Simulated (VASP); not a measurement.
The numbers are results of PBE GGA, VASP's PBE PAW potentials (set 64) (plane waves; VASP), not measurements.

The input files of a VASP run:

**INCAR**
```
SYSTEM = MgZn35O36
PREC = Normal; ENCUT = 400; LREAL = Auto
LASPH = T; ISYM = 0; NELECT = 640.0
EDIFF = 1E-5; NELM = 100; NELMIN = 4
ALGO = Fast; LMAXMIX = 4
ISMEAR = 0; SIGMA = 0.05
GGA = PE
IBRION = 2; NSW = 60; ISIF = 2
EDIFFG = -0.03
LWAVE = F; LCHARG = F
```

KPOINTS:
```
Automatic mesh
0
Gamma
1 1 1
0 0 0
```

### POSCAR
```
MgZn35O36
1
    4.9323206900    -8.5430313936     0.0000000000
    4.9323206900     8.5430313936     0.0000000000
    0.0000000000     0.0000000000    10.5847753959
Zn O Mg
35 36 1
Direct
  0.2222220000   0.1111110000   0.2500000000
  0.1111110000   0.2222220000   0.0000000000
  0.2222220000   0.1111110000   0.7500000000
  0.1111110000   0.2222220000   0.5000000000
  0.2222220000   0.4444440000   0.2500000000
  0.1111110000   0.5555560000   0.0000000000
  0.2222220000   0.4444440000   0.7500000000
  0.1111110000   0.5555560000   0.5000000000
  0.2222220000   0.7777780000   0.2500000000
  0.1111110000   0.8888890000   0.0000000000
  0.2222220000   0.7777780000   0.7500000000
  0.1111110000   0.8888890000   0.5000000000
  0.5555560000   0.1111110000   0.2500000000
  0.4444440000   0.2222220000   0.0000000000
  0.5555560000   0.1111110000   0.7500000000
  0.4444440000   0.2222220000   0.5000000000
  0.5555560000   0.4444440000   0.2500000000
  0.4444440000   0.5555560000   0.0000000000
  0.5555560000   0.4444440000   0.7500000000
  0.5555560000   0.7777780000   0.2500000000
  0.4444440000   0.8888890000   0.0000000000
  0.5555560000   0.7777780000   0.7500000000
  0.4444440000   0.8888890000   0.5000000000
  0.8888890000   0.1111110000   0.2500000000
  0.7777780000   0.2222220000   0.0000000000
  0.8888890000   0.1111110000   0.7500000000
  0.7777780000   0.2222220000   0.5000000000
  0.8888890000   0.4444440000   0.2500000000
  0.7777780000   0.5555560000   0.0000000000
  0.8888890000   0.4444440000   0.7500000000
  0.7777780000   0.5555560000   0.5000000000
  0.8888890000   0.7777780000   0.2500000000
  0.7777780000   0.8888890000   0.0000000000
  0.8888890000   0.7777780000   0.7500000000
  0.7777780000   0.8888890000   0.5000000000
  0.2222220000   0.1111110000   0.4410000000
  0.1111110000   0.2222220000   0.1910000000
  0.2222220000   0.1111110000   0.9410000000
  0.1111110000   0.2222220000   0.6910000000
  0.2230370000   0.4445880000   0.4365480000
  0.1111110000   0.5555560000   0.1910000000
  0.2222220000   0.4444440000   0.9410000000
  0.1111110000   0.5555560000   0.6910000000
  0.2222220000   0.7777780000   0.4410000000
  0.1111110000   0.8888890000   0.1910000000
  0.2222220000   0.7777780000   0.9410000000
  0.1111110000   0.8888890000   0.6910000000
  0.5555560000   0.1111110000   0.4410000000
  0.4444440000   0.2222220000   0.1910000000
  0.5555560000   0.1111110000   0.9410000000
  0.4444440000   0.2222220000   0.6910000000
  0.5520270000   0.4441260000   0.4382520000
  0.4444440000   0.5555560000   0.1910000000
  0.5555560000   0.4444440000   0.9410000000
  0.4470010000   0.5578400000   0.6929260000
  0.5553270000   0.7725700000   0.4416310000
  0.4444440000   0.8888890000   0.1910000000
  0.5555560000   0.7777780000   0.9410000000
  0.4444440000   0.8888890000   0.6910000000
  0.8888890000   0.1111110000   0.4410000000
  0.7777780000   0.2222220000   0.1910000000
  0.8888890000   0.1111110000   0.9410000000
  0.7777780000   0.2222220000   0.6910000000
  0.8888890000   0.4444440000   0.4410000000
  0.7777780000   0.5555560000   0.1910000000
  0.8888890000   0.4444440000   0.9410000000
  0.7777780000   0.5555560000   0.6910000000
  0.8888890000   0.7777780000   0.4410000000
  0.7777780000   0.8888890000   0.1910000000
  0.8888890000   0.7777780000   0.9410000000
  0.7777780000   0.8888890000   0.6910000000
  0.4398020000   0.5552580000   0.4992950000
```

POTCAR, in this order: Zn O Mg (PBE.64 set). Program: vasp_gam.

Output of the run:

File OUTCAR:
```
 ion  position               nearest neighbor table
   1  0.222  0.111  0.250-  49 2.00  45 2.00  37 2.00  36 2.02
   2  0.111  0.222  0.000-  42 2.00  62 2.00  38 2.00  37 2.02
   3  0.222  0.111  0.750-  51 2.00  47 2.00  39 2.00  38 2.02
   4  0.111  0.222  0.500-  60 2.00  36 2.00  40 2.01  39 2.02  72 3.26
   5  0.222  0.444  0.250-  40 1.97  37 2.00  53 2.00  41 2.00  72 3.23
   6  0.111  0.556  0.000-  46 2.00  66 2.00  42 2.00  41 2.02
   7  0.222  0.444  0.750-  39 2.00  43 2.00  55 2.01  42 2.02  72 3.24
   8  0.111  0.556  0.500-  44 2.00  64 2.00  40 2.02  43 2.02  72 3.24
   9  0.222  0.778  0.250-  41 2.00  57 2.00  45 2.00  44 2.02
  10  0.111  0.889  0.000-  38 2.00  70 2.00  46 2.00  45 2.02
  11  0.222  0.778  0.750-  43 2.00  59 2.00  47 2.00  46 2.02
  12  0.111  0.889  0.500-  36 2.00  68 2.00  44 2.00  47 2.02
  13  0.556  0.111  0.250-  61 2.00  57 2.00  49 2.00  48 2.02
  14  0.444  0.222  0.000-  38 2.00  54 2.00  50 2.00  49 2.02
  15  0.556  0.111  0.750-  63 2.00  59 2.00  51 2.00  50 2.02
  16  0.444  0.222  0.500-  36 2.00  48 2.00  52 2.01  51 2.02  72 3.31
  17  0.556  0.444  0.250-  52 1.99  49 2.00  65 2.00  53 2.00  72 3.27
  18  0.444  0.556  0.000-  42 2.00  58 2.00  54 2.00  53 2.02
  19  0.556  0.444  0.750-  55 1.99  51 2.00  67 2.00  54 2.02  72 3.28
  20  0.556  0.778  0.250-  69 2.00  53 2.00  57 2.00  56 2.03  72 3.25
  21  0.444  0.889  0.000-  46 2.00  50 2.00  58 2.00  57 2.02
  22  0.556  0.778  0.750-  55 1.97  71 2.00  59 2.00  58 2.02  72 3.26
  23  0.444  0.889  0.500-  44 2.00  48 2.00  59 2.02  56 2.04  72 3.27
  24  0.889  0.111  0.250-  37 2.00  69 2.00  61 2.00  60 2.02
  25  0.778  0.222  0.000-  50 2.00  66 2.00  62 2.00  61 2.02
  26  0.889  0.111  0.750-  39 2.00  71 2.00  63 2.00  62 2.02
  27  0.778  0.222  0.500-  48 2.00  64 2.00  60 2.00  63 2.02
  28  0.889  0.444  0.250-  61 2.00  41 2.00  65 2.00  64 2.02
  29  0.778  0.556  0.000-  70 2.00  54 2.00  66 2.00  65 2.02
  30  0.889  0.444  0.750-  63 2.00  43 2.00  67 2.00  66 2.02
  31  0.778  0.556  0.500-  68 2.00  64 2.00  67 2.02  52 2.04  72 3.33
  32  0.889  0.778  0.250-  65 2.00  45 2.00  69 2.00  68 2.02
  33  0.778  0.889  0.000-  58 2.00  62 2.00  70 2.00  69 2.02
  34  0.889  0.778  0.750-  67 2.00  47 2.00  71 2.00  70 2.02
  35  0.778  0.889  0.500-  60 2.00  68 2.00  56 2.00  71 2.02  72 3.31
  36  0.222  0.111  0.441-  16 2.00  12 2.00   4 2.00   1 2.02
  37  0.111  0.222  0.191-   5 2.00  24 2.00   1 2.00   2 2.02
  38  0.222  0.111  0.941-  14 2.00  10 2.00   2 2.00   3 2.02
  39  0.111  0.222  0.691-   7 2.00  26 2.00   3 2.00   4 2.02
...
```

**OSZICAR**
```
       N       E                     dE             d eps       ncg     rms          rms(c)
DAV:   1     0.107165933253E+05    0.10717E+05   -0.24659E+05   768   0.231E+03
DAV:   2     0.239924403135E+04   -0.83173E+04   -0.79439E+04   768   0.668E+02
DAV:   3    -0.303877307916E+02   -0.24296E+04   -0.22513E+04   792   0.283E+02
DAV:   4    -0.367740936015E+03   -0.33735E+03   -0.33072E+03   840   0.115E+02
DAV:   5    -0.379945229694E+03   -0.12204E+02   -0.12109E+02   864   0.216E+01    0.604E+01
RMM:   6    -0.318911699010E+03    0.61034E+02   -0.22279E+02   768   0.221E+01    0.442E+01
RMM:   7    -0.320030967945E+03   -0.11193E+01   -0.31461E+01   768   0.120E+01    0.178E+01
RMM:   8    -0.319563778619E+03    0.46719E+00   -0.50481E+00   768   0.440E+00    0.118E+01
RMM:   9    -0.319560338960E+03    0.34397E-02   -0.18678E+00   768   0.349E+00    0.157E+00
RMM:  10    -0.319535763318E+03    0.24576E-01   -0.65953E-01   784   0.107E+00    0.711E-01
RMM:  11    -0.319544051506E+03   -0.82882E-02   -0.10581E-01   780   0.605E-01    0.276E-01
RMM:  12    -0.319550777732E+03   -0.67262E-02   -0.24403E-02   801   0.228E-01    0.259E-01
RMM:  13    -0.319549415761E+03    0.13620E-02   -0.11873E-02   769   0.131E-01    0.124E-01
RMM:  14    -0.319549638305E+03   -0.22254E-03   -0.33617E-03   802   0.782E-02    0.866E-02
RMM:  15    -0.319549655868E+03   -0.17563E-04   -0.72187E-04   777   0.305E-02    0.745E-02
RMM:  16    -0.319549620622E+03    0.35246E-04   -0.32341E-04   730   0.322E-02    0.174E-02
RMM:  17    -0.319549619406E+03    0.12157E-05   -0.31190E-05   533   0.108E-02
   1 F= -.31954962E+03 E0= -.31954962E+03  d E =-.319550E+03
       N       E                     dE             d eps       ncg     rms          rms(c)
DAV:   1    -0.319548153379E+03    0.14672E-02   -0.25052E+01   864   0.932E+00    0.105E+00
RMM:   2    -0.319617346480E+03   -0.69193E-01   -0.75225E-01   768   0.170E+00    0.692E-01
RMM:   3    -0.319621625872E+03   -0.42794E-02   -0.91476E-02   768   0.622E-01    0.350E-01
RMM:   4    -0.319621171949E+03    0.45392E-03   -0.11749E-02   799   0.229E-01    0.252E-01
RMM:   5    -0.319620750267E+03    0.42168E-03   -0.30263E-03   769   0.114E-01    0.929E-02
RMM:   6    -0.319620822631E+03   -0.72364E-04   -0.90422E-04   778   0.505E-02    0.575E-02
RMM:   7    -0.319620807575E+03    0.15056E-04   -0.23045E-04   727   0.255E-02    0.231E-02
RMM:   8    -0.319620814348E+03   -0.67734E-05   -0.55380E-05   562   0.107E-02
   2 F= -.31962081E+03 E0= -.31962081E+03  d E =-.711949E-01
       N       E                     dE             d eps       ncg     rms          rms(c)
DAV:   1    -0.319616009548E+03    0.47980E-02   -0.42129E+00   848   0.380E+00    0.424E-01
RMM:   2    -0.319627148564E+03   -0.11139E-01   -0.12146E-01   768   0.685E-01    0.280E-01
RMM:   3    -0.319627746837E+03   -0.59827E-03   -0.14385E-02   768   0.249E-01    0.140E-01
RMM:   4    -0.319627656953E+03    0.89883E-04   -0.17638E-03   790   0.902E-02    0.995E-02
RMM:   5    -0.319627589035E+03    0.67919E-04   -0.46923E-04   767   0.457E-02    0.354E-02
RMM:   6    -0.319627599522E+03   -0.10488E-04   -0.12438E-04   686   0.199E-02    0.217E-02
RMM:   7    -0.319627597311E+03    0.22113E-05   -0.30757E-05   513   0.103E-02
   3 F= -.31962760E+03 E0= -.31962760E+03  d E =-.779779E-01
       N       E                     dE             d eps       ncg     rms          rms(c)
DAV:   1    -0.319628283920E+03   -0.68440E-03   -0.31171E+00   832   0.337E+00    0.327E-01
RMM:   2    -0.319634272913E+03   -0.59890E-02   -0.66587E-02   768   0.535E-01    0.220E-01
RMM:   3    -0.319634585617E+03   -0.31270E-03   -0.78982E-03   768   0.191E-01    0.110E-01
RMM:   4    -0.319634528695E+03    0.56923E-04   -0.95175E-04   789   0.692E-02    0.744E-02
RMM:   5    -0.319634494238E+03    0.34457E-04   -0.26678E-04   766   0.355E-02    0.241E-02
RMM:   6    -0.319634499654E+03   -0.54161E-05   -0.71552E-05   639   0.158E-02
   4 F= -.31963450E+03 E0= -.31963450E+03  d E =-.690234E-02
       N       E                     dE             d eps       ncg     rms          rms(c)
DAV:   1    -0.319634000631E+03    0.49361E-03   -0.49682E-01   864   0.135E+00    0.134E-01
RMM:   2    -0.319634982760E+03   -0.98213E-03   -0.10891E-02   768   0.216E-01    0.905E-02
RMM:   3    -0.319635034421E+03   -0.51661E-04   -0.12862E-03   768   0.774E-02    0.455E-02
RMM:   4    -0.319635025639E+03    0.87817E-05   -0.15799E-04   732   0.283E-02    0.302E-02
RMM:   5    -0.319635020623E+03    0.50157E-05   -0.44520E-05   568   0.150E-02
   5 F= -.31963502E+03 E0= -.31963502E+03  d E =-.742331E-02
       N       E                     dE             d eps       ncg     rms          rms(c)
DAV:   1    -0.319635969456E+03   -0.94382E-03   -0.60356E-01   808   0.145E+00    0.114E-01
RMM:   2    -0.319636721665E+03   -0.75221E-03   -0.82418E-03   768   0.186E-01    0.716E-02
RMM:   3    -0.319636769525E+03   -0.47859E-04   -0.10104E-03   768   0.665E-02    0.371E-02
RMM:   4    -0.319636766143E+03    0.33823E-05   -0.11105E-04   722   0.242E-02    0.236E-02
RMM:   5    -0.319636763921E+03    0.22219E-05   -0.30936E-05   517   0.127E-02
   6 F= -.31963676E+03 E0= -.31963676E+03  d E =-.174330E-02
       N       E                     dE             d eps       ncg     rms          rms(c)
DAV:   1    -0.319636259746E+03    0.50640E-03   -0.89071E-01   808   0.176E+00    0.139E-01
RMM:   2    -0.319637370257E+03   -0.11105E-02   -0.12156E-02   768   0.225E-01    0.903E-02
RMM:   3    -0.319637441935E+03   -0.71677E-04   -0.14908E-03   768   0.806E-02    0.460E-02
RMM:   4    -0.319637436973E+03    0.49619E-05   -0.16112E-04   744   0.289E-02    0.312E-02
RMM:   5    -0.319637433439E+03    0.35342E-05   -0.46621E-05   576   0.149E-02
   7 F= -.31963743E+03 E0= -.31963743E+03  d E =-.241282E-02
       N       E                     dE             d eps       ncg     rms          rms(c)
DAV:   1    -0.319636670187E+03    0.76679E-03   -0.82586E-01   800   0.169E+00    0.151E-01
RMM:   2    -0.319638291258E+03   -0.16211E-02   -0.17589E-02   768   0.253E-01    0.793E-02
RMM:   3    -0.319638388461E+03   -0.97203E-04   -0.21272E-03   768   0.942E-02    0.434E-02
RMM:   4    -0.319638382394E+03    0.60669E-05   -0.21807E-04   730   0.320E-02    0.297E-02
RMM:   5    -0.319638375447E+03    0.69472E-05   -0.62136E-05   615   0.169E-02
   8 F= -.31963838E+03 E0= -.31963838E+03  d E =-.942008E-03
       N       E                     dE             d eps       ncg     rms          rms(c)
DAV:   1    -0.319637648420E+03    0.73397E-03   -0.39227E-01   816   0.116E+00    0.107E-01
RMM:   2    -0.319638418908E+03   -0.77049E-03   -0.83823E-03   768   0.175E-01    0.572E-02
RMM:   3    -0.319638466932E+03   -0.48024E-04   -0.10213E-03   766   0.652E-02    0.298E-02
RMM:   4    -0.319638465181E+03    0.17503E-05   -0.10660E-04   695   0.219E-02    0.209E-02
RMM:   5    -0.319638462330E+03    0.28508E-05   -0.30014E-05   517   0.115E-02
   9 F= -.31963846E+03 E0= -.31963846E+03  d E =-.102889E-02
```

File OUTCAR:
```
------------------------ aborting loop because EDIFF is reached ----------------------------------------
  FORCE on cell =-STRESS in cart. coord.  units (eV):
  Direction    XX          YY          ZZ          XY          YZ          ZX
  --------------------------------------------------------------------------------------
  Total       -2.2016947     -1.7211728     -4.2240359     -0.0210679     -0.0077137      0.0108005
  in kB       -3.9545105     -3.0914350     -7.5868803     -0.0378405     -0.0138547      0.0193990
  external PRESSURE =      -4.8776086 kB  Pullay stress =       0.0000000 kB
  volume of cell :      892.02
      direct lattice vectors                 reciprocal lattice vectors
     4.932320690 -8.543031394  0.000000000     0.101372160 -0.058527234  0.000000000
     4.932320690  8.543031394  0.000000000     0.101372160  0.058527234  0.000000000
     0.000000000  0.000000000 10.584775396     0.000000000  0.000000000  0.094475316
  FREE ENERGIE OF THE ION-ELECTRON SYSTEM (eV)
  ---------------------------------------------------
  free  energy   TOTEN  =      -319.6384623304 eV

  energy  without entropy=     -319.6384623304  energy(sigma->0) =     -319.63846233

 reached required accuracy - stopping structural energy minimisation
```
(Selected blocks of OUTCAR.)

CONTCAR:
```
MgZn35O36
   1.00000000000000
     4.9323206900000001   -8.5430313935999997    0.0000000000000000
     4.9323206900000001    8.5430313935999997    0.0000000000000000
     0.0000000000000000    0.0000000000000000   10.5847753958999995
  Zn              O               Mg
    35    36     1
Direct
     0.2221956974488569    0.1110486764324215    0.2507936524721341
     0.1110977636974528    0.2221828158089549    0.0006089346777320
     0.2222910431264522    0.1111584160098152    0.7505739118498985
     0.1107423859274320    0.2225968651367571    0.5002910255941931
     0.2214774310925060    0.4440890708855079    0.2512563593221178
     0.1110817371155353    0.5556156176642795    0.0005874327878315
     0.2232478364841137    0.4450537267895506    0.7507475091925531
     0.1104873158570678    0.5547619297954348    0.5003076363398354
     0.2221931509471306    0.7777637446061534    0.2507933490737883
     0.1110968676828846    0.8888574660350539    0.0007551452097108
     0.2223438028218523    0.7777888425933787    0.7505993480308382
     0.1110247768606043    0.8887494781815626    0.5008631234239502
     0.5555975034786340    0.1111402928350833    0.2506993819047319
     0.4444716236461261    0.2222429347064417    0.0007819455765662
     0.5554526350165184    0.1110667484781389    0.7506895700849499
     0.4448514869236805    0.2224449004964767    0.5004814947814050
     0.5557423903956474    0.4440824380249638    0.2513908270914459
     0.4445575266805834    0.5556785830568544    0.0014916335610736
     0.5549290875281083    0.4450909956900305    0.7505902266703786
     0.5558602189226561    0.7783198970554943    0.2514494267468511
     0.4445156177448948    0.8888312235624629    0.0008764507083582
     0.5550056501848384    0.7766325059269804    0.7505773353780080
     0.4451064019445785    0.8889811444737036    0.5005296032922136
     0.8888270916989877    0.1110830327343071    0.2507071700074219
     0.7777661124034605    0.2222328474710583    0.0008433107785940
     0.8890136433000653    0.1110841964491120    0.7506847486619475
     0.7777075732443356    0.2221623594870216    0.5010633369893740
     0.8888063061203094    0.4444556244829938    0.2506271092284411
     0.7777134636469449    0.5555174160364733    0.0008732259528635
     0.8888934150893425    0.4446162522246309    0.7506076243704379
     0.7767347060654066    0.5548235947760757    0.5003892231763145
     0.8889468387053089    0.7777340057058143    0.2508303450375772
     0.7776982306742308    0.8888479928917611    0.0008182610896305
     0.8888017063965529    0.7776942031393028    0.7505844859692139
     0.7769338203374838    0.8885532570279095    0.5006143353678528
     0.2221544742642869    0.1111723718670366    0.4402033869466266
     0.1110098215371747    0.2222239502992820    0.1902197236325827
     0.2222586659749325    0.1110345069320236    0.9399637736500058
     0.1114036345473554    0.2226018645354323    0.6899231521997081
     0.2242555208801445    0.4456008778901427    0.4409613345745195
     0.1110033087402453    0.5555100073220820    0.1902327820084632
     0.2224645435638348    0.4445634514603213    0.9400469111226609
     0.1112400828743409    0.5554752503208747    0.6899123260800385
     0.2223388202876481    0.7775688696014702    0.4401683341150180
     0.1110771994214090    0.8888209008521605    0.1902211175951977
     0.2223686917409164    0.7779198520068294    0.9400323289056902
     0.1111458708462327    0.8889005210926032    0.6902711394240402
     0.5556133211267531    0.1110107694265965    0.4400250088069782
     0.4445741583270891    0.2223233591499564    0.1903349718763555
     0.5555568618455283    0.1110402351956266    0.9401060632751638
     0.4446012964206709    0.2226346552092593    0.6899973770809824
     0.5539978837394867    0.4451898622737125    0.4410634073532246
     0.4443637499921843    0.5555498106352578    0.1913482477727906
     0.5554818404763187    0.4445279584963911    0.9398760217266209
     0.4442741430627060    0.5554947510698047    0.6866608580536473
     0.5542786158679869    0.7753772987015018    0.4411111641783109
     0.4446168061522246    0.8888388785815448    0.1905219932386594
     0.5555198593194601    0.7776912896852897    0.9398629583394990
     0.4446383708063936    0.8887770792395450    0.6899924746121598
     0.8884539208115034    0.1107561621420803    0.4400733561717174
     0.7777446964817355    0.2222130396508929    0.1902741567043463
     0.8887913094153241    0.1110507170518088    0.9400884716106612
     0.7778340614514008    0.2223157338179570    0.6902993807545507
     0.8884303105250789    0.4442543756132210    0.4400237220039734
     0.7774326779294195    0.5554133457238938    0.1903825184413448
     0.8887746830638508    0.4443807662360383    0.9399869763073758
     0.7773602042350948    0.5553455277612331    0.6899137775026967
     0.8886016147653744    0.7775164572415220    0.4401602562345164
     0.7775538895407906    0.8887626459024359    0.1904782272795119
     0.8888792121858228    0.7777618580465409    0.9400978120198469
     0.7775464403313797    0.8887907149457964    0.6901228501770947
     0.4441185782373149    0.5552111873498800    0.4993151378232641
```

At this cut-off the stress carries a Pulay error, which pulls relaxed volumes low. The cell is charged, with a uniform compensating background. The supercell is sampled at Γ alone, which is coarse: total energies, pressure and levels can be off, energies of defects by several tenths of an eV.

The cell is a supercell with a defect, built from ZnO (wurtzite): Mg_Zn, charge -2. Mg has the same valence as the Zn it replaces, so the two extra electrons fill the bottom of ZnO's conduction band and not a level bound to the defect: this is no true charge state of Mg_Zn. The run is not spin-polarised, so no state with unpaired spins was tried.
